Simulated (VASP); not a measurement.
Calculation: PBE GGA + U (Dudarev), VASP's PBE PAW potentials (set 64) (plane waves; VASP).

A VASP calculation is set up with these files.

### KPOINTS
```
kpoints
0
G
 9 9 5
0 0 0
```

### POSCAR
```
TiS2
1
    1.7050000000    -2.9531470000     0.0000000000
    1.7050000000     2.9531470000     0.0000000000
    0.0000000000     0.0000000000     5.7000000000
Ti S
1 2
Direct
  0.0000000000   0.0000000000   0.0000000000
  0.3333330000   0.6666670000   0.2500000000
  0.6666670000   0.3333330000   0.7500000000
```

INCAR:
```
ALGO=Normal
EDIFF=1E-6
ENCUT=400
GGA=PE
ISIF=2
ISMEAR=1
LASPH=T
LCHARG=F
LDAU=T
LDAUJ=0 0
LDAUL=2 -1
LDAUPRINT=1
LDAUTYPE=2
LDAUU=8.0 0
LMAXMIX=4
LORBIT=10
LREAL=F
LWAVE=F
NELM=100
PREC=Accurate
SIGMA=0.1
SYSTEM=TiS2
```

POTCAR, in this order: Ti_sv S (PBE.64 set). Program: vasp_std.

The run wrote:

### OSZICAR
```
       N       E                     dE             d eps       ncg     rms          rms(c)
DAV:   1     0.189391836992E+03    0.18939E+03   -0.10308E+04  1600   0.126E+03
DAV:   2    -0.193097578682E+01   -0.19132E+03   -0.18957E+03  1832   0.347E+02
DAV:   3    -0.197966247583E+02   -0.17866E+02   -0.16820E+02  2496   0.999E+01
DAV:   4    -0.202100733588E+02   -0.41345E+00   -0.41319E+00  2192   0.153E+01
DAV:   5    -0.202289569263E+02   -0.18884E-01   -0.18883E-01  2632   0.276E+00    0.148E+01
DAV:   6    -0.146482710923E+02    0.55807E+01   -0.32335E+01  2296   0.564E+01    0.943E+00
DAV:   7    -0.146369207637E+02    0.11350E-01   -0.27068E+00  1968   0.144E+01    0.488E+00
DAV:   8    -0.147991446323E+02   -0.16222E+00   -0.17838E+00  2072   0.101E+01    0.249E+00
DAV:   9    -0.147555619015E+02    0.43583E-01   -0.10161E+00  2328   0.918E+00    0.102E+00
DAV:  10    -0.147696703162E+02   -0.14108E-01   -0.24477E-01  2312   0.364E+00    0.743E-01
DAV:  11    -0.147681422285E+02    0.15281E-02   -0.18354E-02  2344   0.137E+00    0.354E-01
DAV:  12    -0.147665097172E+02    0.16325E-02   -0.25737E-02  2512   0.133E+00    0.129E-01
DAV:  13    -0.147667549885E+02   -0.24527E-03   -0.69195E-03  2136   0.722E-01    0.107E-01
DAV:  14    -0.147665753360E+02    0.17965E-03   -0.13031E-03  2376   0.353E-01    0.258E-02
DAV:  15    -0.147665729821E+02    0.23539E-05   -0.12355E-04  2536   0.902E-02    0.108E-02
DAV:  16    -0.147665723586E+02    0.62353E-06   -0.46789E-06  2056   0.190E-02
   1 F= -.14766572E+02 E0= -.14766661E+02  d E =0.265388E-03
```

File OUTCAR:
```
------------------------ aborting loop because EDIFF is reached ----------------------------------------
  FORCE on cell =-STRESS in cart. coord.  units (eV):
  Direction    XX          YY          ZZ          XY          YZ          ZX
  --------------------------------------------------------------------------------------
  Total        3.1314338      3.1314346      2.3031934      0.0000000     -0.0000000      0.0000000
  in kB       87.4056514     87.4056735     64.2875239      0.0000000     -0.0000000      0.0000000
  external PRESSURE =      79.6996163 kB  Pullay stress =       0.0000000 kB
  volume of cell :       57.40
      direct lattice vectors                 reciprocal lattice vectors
     1.705000000 -2.953147000  0.000000000     0.293255132 -0.169310908  0.000000000
     1.705000000  2.953147000  0.000000000     0.293255132  0.169310908  0.000000000
     0.000000000  0.000000000  5.700000000     0.000000000  0.000000000  0.175438596
  FREE ENERGIE OF THE ION-ELECTRON SYSTEM (eV)
  ---------------------------------------------------
  free  energy   TOTEN  =       -14.7665723586 eV

  energy  without entropy=      -14.7668377461  energy(sigma->0) =      -14.76666082

 total charge

# of ion       s       p       d       tot
------------------------------------------
    1        2.214   6.235   1.506   9.955
    2        1.353   2.420   0.000   3.773
    3        1.353   2.420   0.000   3.773
--------------------------------------------------
tot          4.920  11.075   1.506  17.501
```
(Selected blocks of OUTCAR.)

The compound is TiS2 in the 1T layered structure. The cell was not relaxed at this level. The run is one of a series of settings (LDAU = .TRUE., LDAUJ = 0 0, LDAUL = 2 -1, LDAUTYPE = 2, LDAUU = 8.0 0 against the base run), some of them coarse on purpose.
